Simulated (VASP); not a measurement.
# MgCdS2 (alpha-NaFeO2 type (invented)) (R-3m) in VASP: notebook

MgCdS2 (alpha-NaFeO2 type (invented)) is run at these levels: PBEsol; tasks: single point, relaxation of the atoms.

All numbers are computed with VASP 6.6.1; they aren't measurements. Logs are shortened: lines on timing, memory, paths and dates and some standing lists are left out, and cuts for length are marked.

## Step 1: The cell of the first run

Symmetry: R-3m, No. 166, trigonal system. Conventional cell: a = 3.752 Å, b = 3.752 Å, c = 18.250 Å, α = 90.00°, β = 90.00°, γ = 120.00°. Mg (site symmetry -3m) has 6 S at 2.61 Å within 3.4 Å. Within 3.5 Å of Cd (site symmetry -3m) lie 6 S at 2.69 Å. Within 3.4 Å of S (site symmetry 3m) lie 3 Mg at 2.61 Å and 3 Cd at 2.69 Å.

## Step 2: Single point, PBEsol (strain zz of -0.005, then relaxed in part)

The input, INCAR:

```
SYSTEM = MgCdS2
PREC = Accurate
ENCUT = 520
EDIFF = 1E-6
ISMEAR = 0
SIGMA = 0.01
LREAL = .FALSE.
LASPH = .TRUE.
NELM = 80
ALGO = Normal
ISIF = 2
LWAVE = .FALSE.
LCHARG = .FALSE.
GGA = PS
NBANDS = 21
```

The input, KPOINTS:

```
Automatic mesh
0
G
  6 6 6
  0 0 0
```

The input, POSCAR:

```
MgCdS2
1.0
    1.8761862509      1.0832166370      6.0833083443
   -1.8761862509      1.0832166370      6.0833083443
    0.0000000000     -2.1664332741      6.0833083443
Mg Cd S
1 1 2
Direct
    0.0000000000      0.0000000000      0.0000000000
    0.5000000000      0.5000000000      0.5000000000
    0.2536095036      0.2536095036      0.2536095036
    0.7463904964      0.7463904964      0.7463904964
```

Potentials or basis: VASP PAW PBE potentials, release 64 (Mg, Cd, S).

Command:

```sh
$ cat potpaw_PBE.64/Mg/POTCAR potpaw_PBE.64/Cd/POTCAR potpaw_PBE.64/S/POTCAR > POTCAR
$ mpirun -np 1 vasp_std > vasp.out
```

OUTCAR:

```text
SYSTEM = MgCdS2
   PREC = Accurate
   ENCUT = 520
   EDIFF = 1E-6
   ISMEAR = 0
   LREAL = .FALSE.
   LASPH = .TRUE.
   NELM = 80
   ISIF = 2
   GGA = PS

 ion  position               nearest neighbor table
   1  0.000  0.000  0.000-   4 2.61   4 2.61   3 2.61   3 2.61   4 2.61   3 2.61
   2  0.500  0.500  0.500-   3 2.69   3 2.69   4 2.69   4 2.69   3 2.69   4 2.69
   3  0.254  0.254  0.254-   1 2.61   1 2.61   1 2.61   2 2.69   2 2.69   2 2.69
   4  0.746  0.746  0.746-   1 2.61   1 2.61   1 2.61   2 2.69   2 2.69   2 2.69

  LATTYP: Found a trigonal (rhomboedric) cell.
 ALAT       =     6.4575594107
 COS(alpha) =     0.8311717679

  Lattice vectors:

 A1 = (   1.8761862509,   1.0832166370,   6.0833083443)
 A2 = (  -1.8761862509,   1.0832166370,   6.0833083443)
 A3 = (   0.0000000000,  -2.1664332741,   6.0833083443)

Analysis of symmetry for initial positions (statically):
=====================================================================
 Subroutine PRICEL returns:
 Original cell was already a primitive cell.

 Routine SETGRP: Setting up the symmetry group for a
 trigonal (rhombohedral) supercell.

 Subroutine GETGRP returns: Found 12 space group operations
 (whereof 12 operations were pure point group operations)
 out of a pool of 12 trial point group operations.

The static configuration has the point symmetry D_3d.

Analysis of symmetry for dynamics (positions and initial velocities):
=====================================================================
 Subroutine PRICEL returns:
 Original cell was already a primitive cell.

 Routine SETGRP: Setting up the symmetry group for a
 trigonal (rhombohedral) supercell.

 Subroutine GETGRP returns: Found 12 space group operations
 (whereof 12 operations were pure point group operations)
 out of a pool of 12 trial point group operations.

The dynamic configuration has the point symmetry D_3d.

 Subroutine INISYM returns: Found 12 space group operations
 (whereof 12 operations are pure point group operations),
 and found     1 'primitive' translations

----------------------------------------------------------------------------------------

                                     Primitive cell

  volume of cell :      74.1792

  direct lattice vectors                    reciprocal lattice vectors
     1.876186251  1.083216637  6.083308344     0.266498062  0.153862728  0.054794746
    -1.876186251  1.083216637  6.083308344    -0.266498062  0.153862728  0.054794746
     0.000000000 -2.166433274  6.083308344     0.000000000 -0.307725456  0.054794746
[... 89 lines left out ...]
   LREAL  =      F    real-space projection
   EDIFFG = 0.1E-04   stopping-criterion for IOM
   NSW    =      0    number of steps for IOM
   IBRION =     -1    ionic relax: 0-MD 1-quasi-New 2-CG
   NFREE  =      0    steps in history (QN), initial steepest desc. (CG)
   ISIF   =      2    stress and relaxation
   ISYM   =      2    0-nonsym 1-usesym 2-fastsym
   POTIM  = 0.5000    time-step for ionic-motion
   TEBEG  =    0.0;   TEEND  =   0.0 temperature during run
   PSTRESS=    0.0 pullay stress
   NELECT =      26.0000    total number of electrons
   NUPDOWN=      -1.0000    fix difference up-down
   EMIN   =  10.00;   EMAX   =-10.00  energy-range for DOS
   EFERMI =   0.00;   METHOD = LEGACY
   ISMEAR =     0;   SIGMA  =   0.01  broadening in eV -4-tet -1-fermi 0-gaus
   EFERMI_NEDOS =   21; number of points for ismear=-14 and -15
   IALGO  =     38    algorithm
   IMIX   =      4    mixing-type and parameters
     AMIX     =   0.40;   BMIX     =  1.00
     AMIX_MAG =   1.60;   BMIX_MAG =  1.00
  volume/ion in A,a.u.               =      18.54       125.15
  Fermi-wavevector in a.u.,A,eV,Ry     =   1.154264  2.181243 18.127388  1.332325
  Thomas-Fermi vector in A             =   2.290902
   LORBIT       =      0    0 simple, 1 ext, 2 COOP (PROOUT), +10 PAW based schemes
   GGA     = PS    functional components
   LHFCALC =     F    Hartree Fock is set to
   AEXX    =    0.0000 exact exchange contribution
   IVDW    =     0    specifies the selected vdW correction
   LEPSILON=     F    determine dielectric tensor
   LRPA    =     F    only Hartree local field effects (RPA)
 non-spin polarized calculation
 Gauss-broadening in eV      SIGMA  =   0.01
  energy-cutoff  :      520.00
  volume of cell :       74.18
 maximum number of plane-waves:      2011
   NGX = 25   NGY = 25   NGZ = 25

 number of electron      25.9999997 magnetization

 Free energy of the ion-electron system (eV)
  ---------------------------------------------------
  ext. energy  EPLUGINS =         0.00000000
  ---------------------------------------------------
  free energy    TOTEN  =       -15.63903939 eV

  energy without entropy =      -15.63903939  energy(sigma->0) =      -15.63903939

 E-fermi :   3.5128     XC(G=0): -10.3678

 val. band max:        3.4412108427   @ k =  -0.1667   0.1667   0.0000
 cond. band min:       4.7885010927   @ k =   0.5000   0.5000  -0.0000
 fundamental gap:      1.3472902500
 Fermi energy:         3.5127816380

 k-point     1 :       0.0000    0.0000    0.0000
  band No.  band energies     occupation
      1      -9.4484      2.00000
      2      -8.1078      2.00000
      3      -4.2388      2.00000
      4      -4.2274      2.00000
      5      -4.2274      2.00000
      6      -3.9227      2.00000
[... 565 lines left out ...]
     20      12.8320      0.00000
     21      13.4876      0.00000

 [... further k-points ...]

------------------------ aborting loop because EDIFF is reached ----------------------------------------

  FORCE on cell =-STRESS in cart. coord.  units (eV):
  Direction    XX          YY          ZZ          XY          YZ          ZX
  --------------------------------------------------------------------------------------
  -------------------------------------------------------------------------------------
  Total        0.1646616      0.1646616      0.3497274      0.0000000     -0.0000000      0.0000000
  in kB        3.5564809      3.5564809      7.5536685      0.0000000     -0.0000000      0.0000000
  external PRESSURE =       4.8888768 kB  Pullay stress =       0.0000000 kB

 VOLUME and BASIS-vectors are now :
 -----------------------------------------------------------------------------
  energy-cutoff  :      520.00
  volume of cell :       74.18
      direct lattice vectors                 reciprocal lattice vectors
     1.876186251  1.083216637  6.083308344     0.266498062  0.153862728  0.054794746
    -1.876186251  1.083216637  6.083308344    -0.266498062  0.153862728  0.054794746
     0.000000000 -2.166433274  6.083308344     0.000000000 -0.307725456  0.054794746

 POSITION                                       TOTAL-FORCE (eV/Angst)
 -----------------------------------------------------------------------------------
      0.00000      0.00000      0.00000        -0.000000     -0.000000      0.000000
      0.00000     -0.00000      9.12496         0.000000     -0.000000      0.000000
      0.00000     -0.00000      4.62835        -0.000000     -0.000000      0.053035
      0.00000     -0.00000     13.62157        -0.000000      0.000000     -0.053035
 -----------------------------------------------------------------------------------
    total drift:                                0.000000      0.000000      0.000000

  FREE ENERGIE OF THE ION-ELECTRON SYSTEM (eV)
  ---------------------------------------------------
  free  energy   TOTEN  =       -15.6390393924 eV

  energy  without entropy=      -15.6390393924  energy(sigma->0) =      -15.63903939
```

Wall time 65 s (1 thread of Intel Xeon 6975P-C (Granite Rapids), shared host); peak memory 0.34 GiB.

Results:

```yaml
Free_energy: -15.6390 eV
Pressure: 0.5 GPa
Largest_force: 0.053 eV/Å
Band_gap_on_the_k_mesh: 1.35 eV (least direct gap 1.51 eV)
```

Forces in eV/Å, atoms in the order of the input:
```
Mg   0.000  0.000  0.000
Cd   0.000  0.000  0.000
S    0.000  0.000  0.053
S    0.000  0.000 -0.053
```

Caveat: the cell differs from its parent crystal (strain zz of -0.005, then relaxed in part); the PAW data sets were made with another functional, which shifts forces and pressure a little.

## Step 3: Single point, PBEsol

This run uses another cell than the first one, of 18.64 Å³/atom.

The input, INCAR:

```
PREC     = Accurate       # precision mode
ENCUT    = 520            # plane-wave cutoff, eV
EDIFF    = 1E-7           # SCF threshold, eV
ISMEAR   = 0              # smearing method
SIGMA    = 0.02           # smearing width, eV
LREAL    = F              # projectors in reciprocal space
LASPH    = T              # aspherical terms in the spheres
NELM     = 60             # most SCF steps
ALGO     = Normal         # electronic algorithm
ISIF     = 2              # what is computed and relaxed
LWAVE    = F              # write WAVECAR
LCHARG   = F              # write CHGCAR
GGA      = PS             # functional
NBANDS   = 21             # bands
```

The input, KPOINTS:

```
Automatic mesh
0
Gamma
  9 9 9
```

The input, POSCAR:

```
MgCdS2
1.0
    1.8761862509      1.0832166370      6.1138777330
   -1.8761862509      1.0832166370      6.1138777330
    0.0000000000     -2.1664332741      6.1138777330
Mg Cd S
1 1 2
Direct
    0.0000000000      0.0000000000      0.0000000000
    0.5000000000      0.5000000000      0.5000000000
    0.2535547111      0.2535547111      0.2535547111
    0.7464452889      0.7464452889      0.7464452889
```

Potentials or basis: VASP PAW PBE potentials, release 64 (Mg, Cd, S).

Command:

```sh
$ cat potpaw_PBE.64/Mg/POTCAR potpaw_PBE.64/Cd/POTCAR potpaw_PBE.64/S/POTCAR > POTCAR
$ mpirun -np 1 vasp_std > vasp.out
```

Wall time 2.6 min (1 thread of Intel Xeon 6975P-C (Granite Rapids), shared host); peak memory 0.4 GiB.

The run converged. Its results:

```
Free energy            : -15.6442 eV
Pressure               : 0.1 GPa
Largest force          : 0.053 eV/Å
Band gap on the k mesh : 1.48 eV (least direct gap 1.69 eV)
```

Forces in eV/Å, atoms in the order of the input:
```
Mg   0.000  0.000  0.000
Cd   0.000  0.000  0.000
S    0.000  0.000  0.053
S    0.000  0.000 -0.053
```

Levels at points of the mesh, in eV from the valence-band top:
```csv
k point,band 10,band 11,band 12,band 13,band 14,band 15,band 16,band 17
"(0.00, 0.00, 0.00)",-0.39,-0.38,-0.33,-0.33,2.20,3.88,6.31,6.31
```

Caveat: the PAW data sets were made with another functional, which shifts forces and pressure a little; an odd mesh through Γ misses points on the zone boundary, where band edges can lie.

## Step 4: Relaxation of the atoms, PBEsol (strain zz of -0.005)

The input, INCAR:

```
ALGO = Normal ; EDIFF = 1E-7
EDIFFG = -0.002 ; ENCUT = 520
GGA = PS ; IBRION = 2
ISIF = 2 ; ISMEAR = 0
LASPH = True ; LCHARG = False
LREAL = False ; LWAVE = False
NELM = 60 ; NSW = 50
PREC = Accurate ; SIGMA = 0.01
```

The input, KPOINTS:

```
k-points
0
Gamma
  6 6 6
```

The input, POSCAR:

```
MgCdS2
1.0
    1.8761862509      1.0832166370      6.0833083443
   -1.8761862509      1.0832166370      6.0833083443
    0.0000000000     -2.1664332741      6.0833083443
Mg Cd S
1 1 2
Direct
    0.0000000000      0.0000000000      0.0000000000
    0.5000000000      0.5000000000      0.5000000000
    0.2535547111      0.2535547111      0.2535547111
    0.7464452889      0.7464452889      0.7464452889
```

Potentials or basis: VASP PAW PBE potentials, release 64 (Mg, Cd, S).

Command:

```sh
$ cat potpaw_PBE.64/Mg/POTCAR potpaw_PBE.64/Cd/POTCAR potpaw_PBE.64/S/POTCAR > POTCAR
$ mpirun -np 1 vasp_std > vasp.out
```

OUTCAR:

```text
EDIFF = 1E-7
   EDIFFG = -0.002
   ENCUT = 520
   GGA = PS
   IBRION = 2
   ISIF = 2
   ISMEAR = 0
   LASPH = True
   LREAL = False
   NELM = 60
   NSW = 50
   PREC = Accurate

 ion  position               nearest neighbor table
   1  0.000  0.000  0.000-   4 2.61   4 2.61   3 2.61   3 2.61   4 2.61   3 2.61
   2  0.500  0.500  0.500-   3 2.68   3 2.68   4 2.68   4 2.68   3 2.68   4 2.68
   3  0.254  0.254  0.254-   1 2.61   1 2.61   1 2.61   2 2.68   2 2.68   2 2.68
   4  0.746  0.746  0.746-   1 2.61   1 2.61   1 2.61   2 2.68   2 2.68   2 2.68

  LATTYP: Found a trigonal (rhomboedric) cell.
 ALAT       =     6.4575594107
 COS(alpha) =     0.8311717679

  Lattice vectors:

 A1 = (   1.8761862509,   1.0832166370,   6.0833083443)
 A2 = (  -1.8761862509,   1.0832166370,   6.0833083443)
 A3 = (   0.0000000000,  -2.1664332741,   6.0833083443)

Analysis of symmetry for initial positions (statically):
=====================================================================
 Subroutine PRICEL returns:
 Original cell was already a primitive cell.

 Routine SETGRP: Setting up the symmetry group for a
 trigonal (rhombohedral) supercell.

 Subroutine GETGRP returns: Found 12 space group operations
 (whereof 12 operations were pure point group operations)
 out of a pool of 12 trial point group operations.

The static configuration has the point symmetry D_3d.

Analysis of symmetry for dynamics (positions and initial velocities):
=====================================================================
 Subroutine PRICEL returns:
 Original cell was already a primitive cell.

 Routine SETGRP: Setting up the symmetry group for a
 trigonal (rhombohedral) supercell.

 Subroutine GETGRP returns: Found 12 space group operations
 (whereof 12 operations were pure point group operations)
 out of a pool of 12 trial point group operations.

The dynamic configuration has the point symmetry D_3d.

 Subroutine INISYM returns: Found 12 space group operations
 (whereof 12 operations are pure point group operations),
[... 129 lines left out ...]
   LEPSILON=     F    determine dielectric tensor
   LRPA    =     F    only Hartree local field effects (RPA)
 conjugate gradient relaxation of ions
 non-spin polarized calculation
 Gauss-broadening in eV      SIGMA  =   0.01
  energy-cutoff  :      520.00
  volume of cell :       74.18
 maximum number of plane-waves:      2011
   NGX = 25   NGY = 25   NGZ = 25

--------------------------------------- Ionic step        1  -------------------------------------------

 number of electron      25.9999997 magnetization

 Free energy of the ion-electron system (eV)
  ---------------------------------------------------
  ext. energy  EPLUGINS =         0.00000000
  ---------------------------------------------------
  free energy    TOTEN  =       -15.63892406 eV

  energy without entropy =      -15.63892406  energy(sigma->0) =      -15.63892406

------------------------ aborting loop because EDIFF is reached ----------------------------------------

  FORCE on cell =-STRESS in cart. coord.  units (eV):
  Direction    XX          YY          ZZ          XY          YZ          ZX
  --------------------------------------------------------------------------------------
  -------------------------------------------------------------------------------------
  Total        0.1667012      0.1667012      0.3514633      0.0000000     -0.0000000     -0.0000000
  in kB        3.6005342      3.6005342      7.5911602      0.0000000     -0.0000000     -0.0000000
  external PRESSURE =       4.9307429 kB  Pullay stress =       0.0000000 kB
[... 63 lines left out ...]
--------------------------------------- Ionic step        3  -------------------------------------------

 number of electron      25.9999997 magnetization

 Free energy of the ion-electron system (eV)
  ---------------------------------------------------
  ext. energy  EPLUGINS =         0.00000000
  ---------------------------------------------------
  free energy    TOTEN  =       -15.63933707 eV

  energy without entropy =      -15.63933707  energy(sigma->0) =      -15.63933707

 E-fermi :   3.5359     XC(G=0): -10.3683

 val. band max:        3.4409544378   @ k =  -0.1667   0.1667   0.0000
 cond. band min:       4.7814466584   @ k =   0.5000   0.5000  -0.0000
 fundamental gap:      1.3404922206
 Fermi energy:         3.5359408248

 k-point     1 :       0.0000    0.0000    0.0000
  band No.  band energies     occupation
      1      -9.4487      2.00000
      2      -8.1066      2.00000
      3      -4.2395      2.00000
      4      -4.2269      2.00000
      5      -4.2269      2.00000
      6      -3.9264      2.00000
[... 457 lines left out ...]
      4      -4.1162      2.00000
      5      -3.9606      2.00000
      6      -3.8448      2.00000
[... 9 lines left out ...]
     16       9.1707      0.00000
     17       9.3405      0.00000

 [... further k-points ...]

------------------------ aborting loop because EDIFF is reached ----------------------------------------

  FORCE on cell =-STRESS in cart. coord.  units (eV):
  Direction    XX          YY          ZZ          XY          YZ          ZX
  --------------------------------------------------------------------------------------
  -------------------------------------------------------------------------------------
  Total        0.1464346      0.1464346      0.3319207     -0.0000000     -0.0000000      0.0000000
  in kB        3.1628007      3.1628007      7.1690657     -0.0000000     -0.0000000      0.0000000
  external PRESSURE =       4.4982224 kB  Pullay stress =       0.0000000 kB
[... 19 lines left out ...]
  FREE ENERGIE OF THE ION-ELECTRON SYSTEM (eV)
  ---------------------------------------------------
  free  energy   TOTEN  =       -15.6393370673 eV

  energy  without entropy=      -15.6393370673  energy(sigma->0) =      -15.63933707

 reached required accuracy - stopping structural energy minimisation
```

CONTCAR:

```text
MgCdS2
   1.00000000000000
     1.8761862509000000    1.0832166370000000    6.0833083442999998
    -1.8761862509000000    1.0832166370000000    6.0833083442999998
     0.0000000000000000   -2.1664332741000001    6.0833083442999998
  Mg              Cd              S
     1     1     2
Direct
     0.0000000000000000    0.0000000000000000    0.0000000000000000
     0.5000000000000000    0.5000000000000000    0.5000000000000000
     0.2539164356272698    0.2539164356272698    0.2539164356272698
     0.7460835643727300    0.7460835643727300    0.7460835643727300

  0.00000000E+00  0.00000000E+00  0.00000000E+00
  0.00000000E+00  0.00000000E+00  0.00000000E+00
  0.00000000E+00  0.00000000E+00  0.00000000E+00
  0.00000000E+00  0.00000000E+00  0.00000000E+00
```

It took 92 s on 1 thread of Intel Xeon 6975P-C (Granite Rapids), shared host; peak memory 0.35 GiB.

Results:

- Free energy: -15.6393 eV
- Energy gained by relaxing: 0.1 meV/atom
- Ionic steps: 3
- Pressure after relaxing: 0.4 GPa
- Band gap on the k mesh: 1.34 eV (least direct gap 1.50 eV)

Step by step:
```
step  energy change (eV)  largest force (eV/Å)  pressure (GPa)
   1              0.0000                0.0624            0.49
   2             -0.0003                0.0339            0.47
   3             -0.0004                0.0002            0.45
```

Final structure:
```
CELL_PARAMETERS angstrom
1.87619 1.08322 6.08331
-1.87619 1.08322 6.08331
0.00000 -2.16643 6.08331
ATOMIC_POSITIONS crystal
Mg 0.00000 0.00000 0.00000
Cd 0.50000 0.50000 0.50000
S 0.25392 0.25392 0.25392
S 0.74608 0.74608 0.74608
```

Levels at points of the mesh, in eV from the valence-band top:
| k point | band 11 | band 12 | band 13 | band 14 | band 15 | band 16 |
| --- | --- | --- | --- | --- | --- | --- |
| (0.00, 0.00, 0.00) | -0.36 | -0.36 | -0.35 | 2.22 | 3.85 | 6.27 |
| (0.50, 0.00, 0.00) | -1.84 | -1.48 | -1.05 | 3.11 | 3.80 | 6.22 |
| (0.50, 0.50, 0.00) | -1.97 | -0.26 | -0.16 | 1.34 | 3.86 | 5.04 |
| (0.50, 0.50, 0.50) | -0.77 | -0.01 | -0.01 | 4.10 | 4.17 | 7.05 |

Caveat: the cell differs from its parent crystal (strain zz of -0.005); the PAW data sets were made with another functional, which shifts forces and pressure a little.

## Step 5: Overview

```tsv
task	cell	k mesh	smearing	gap on the mesh (eV)	pressure (GPa)	largest force (eV/Å)
single point	a = 6.458 Å, angles 33.8°, 4 atoms	6 × 6 × 6	gaussian 0.01 eV	1.35	0.5	0.05
single point	a = 6.486 Å, angles 33.6°, 4 atoms	9 × 9 × 9	gaussian 0.02 eV	1.48	0.1	0.05
relaxation of the atoms	atoms relaxed from a = 6.458 Å, angles 33.8°, 4 atoms	6 × 6 × 6	gaussian 0.01 eV	1.34	0.4	-
```

Alike in all rows: level PBEsol; potentials or basis VASP PAW PBE potentials, release 64 (Mg, Cd, S); no spin polarisation; cutoff (eV) 520.

Caveats: the PAW data sets were made with another functional, which shifts forces and pressure a little; an odd mesh through Γ misses points on the zone boundary, where band edges can lie (at least some runs).

Absolute energies hang on the potentials; compare differences alone.
